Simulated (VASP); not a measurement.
Elastic constants (GPa) of a crystal from PBEsol GGA, VASP's PBE PAW potentials (set 64) (VASP):

```csv
,xx,yy,zz,yz,xz,xy
xx,71.0,54.8,54.8,0.0,0.0,0.0
yy,54.8,71.0,54.8,0.0,0.0,0.0
zz,54.8,54.8,71.0,0.0,0.0,0.0
yz,0.0,0.0,0.0,24.4,0.0,0.0
xz,0.0,0.0,0.0,0.0,24.4,0.0
xy,0.0,0.0,0.0,0.0,0.0,24.4
```

Finite-difference elastic constants of metals are sensitive to mesh and smearing; shear constants can be off by tens of GPa.

Q: Work out the Voigt, Reuss and Hill moduli, Young's modulus and Poisson's ratio.

A: All eigenvalues are positive (smallest 16.2 GPa), so the crystal is stable. K_V = (C11+C22+C33+2(C12+C13+C23))/9 = (213.0 + 2×164.4)/9 = 60.2 GPa; G_V = (213.0 − 164.4 + 3×73.2)/15 = 17.9 GPa. From the compliances, K_R = 60.2 GPa and G_R = 13.5 GPa. Hill: K = 60.2 GPa, G = 15.7 GPa, E = 9KG/(3K+G) = 43.3 GPa, ν = (3K−2G)/(2(3K+G)) = 0.380. K/G = 3.83, above Pugh's 1.75; universal anisotropy A^U = 1.61.

Q: With a density of 7.57 g/cm³, what are the mean sound speeds?

A: v_l = √((K+4G/3)/ρ) = 3.27 km/s and v_t = √(G/ρ) = 1.44 km/s. The crystal is HgS (zinc blende), cubic.

The compound is HgS in the zinc blende structure, metacinnabar; cinnabar is the stable form. It was relaxed first.
